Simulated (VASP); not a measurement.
VASP runs on CsPbBr3 (space group Pm-3m) share one base input (PBE GGA, plane waves, VASP's PBE PAW potentials (set 64)) and change the settings named in each case.

INCAR:
```
# general
SYSTEM   =  CsPbBr3
PREC     =  Accurate
ENCUT    =  300
LREAL    =  .False.   # projection in real space or not
LASPH    =  .True.   # aspherical one-centre terms

# electronic loop
EDIFF    =  1E-6
NELM     =  100
ALGO     =  Normal   # blocked Davidson
LMAXMIX  =  4   # l cut-off of mixed one-centre charges

# smearing
ISMEAR   =  -1   # Fermi-Dirac
SIGMA    =  0.01

# functional
GGA      =  PE   # PBE

# ions
ISIF     =  2   # forces and stress, cell fixed

# output
LWAVE    =  .False.
LCHARG   =  .False.
```

### POSCAR
```
CsPbBr3
1
    6.0765260000     0.0000000000     0.0000000000
    0.0000000000     6.0765260000     0.0000000000
    0.0000000000     0.0000000000     6.0765260000
Cs Pb Br
1 1 3
Direct
  0.0000000000   0.0000000000   0.0000000000
  0.5000000000   0.5000000000   0.5000000000
  0.5000000000   0.5000000000   0.0000000000
  0.0000000000   0.5000000000   0.5000000000
  0.5000000000   0.0000000000   0.5000000000
```

KPOINTS:
```
kpoints
0
Gamma
5 5 5
```

POTCAR, in this order: Cs_sv Pb_d Br (PBE.64 set). Program: vasp_std.

```tsv
change	E(σ→0) (eV/atom)	pressure (GPa)
base run	-3.1772	-0.76
GGA = PS	-3.3376	-1.86
GGA_COMPAT = .FALSE., LNONCOLLINEAR = .TRUE., LSORBIT = .TRUE., MAGMOM = 0.0 0.0 0.0 0.0 0.0 0.0 0.0 0.0 0.0 0.0 0.0 0.0 0.0 0.0 0.0, program vasp_ncl	-3.2986	-0.81
KPOINTS 6×6×6 Γ-centred mesh	-3.1757	___
```

Problem. What belongs in the gaps?

Solution. 
- KPOINTS 6×6×6 Γ-centred mesh, pressure (GPa): -0.73

Energies of different potentials or functionals have different zeros.  Unless said otherwise, spin-orbit coupling is left out, though it shifts the bands of the heavy elements here. At 300 eV the pressure can carry a Pulay error.

Left out are runs that ran out of time, are held back, or changed the cell or the kind of run, fixed moments of cells without a moment, rows past the twelfth, gaps on odd meshes, pressures of charged cells and columns that move by less than the noise.

The structure comes from a computed database's CsPbBr3 entry; how it stands against other phases isn't given here. The cell was not relaxed at this level, its lattice was scaled by up to 2.5 %.
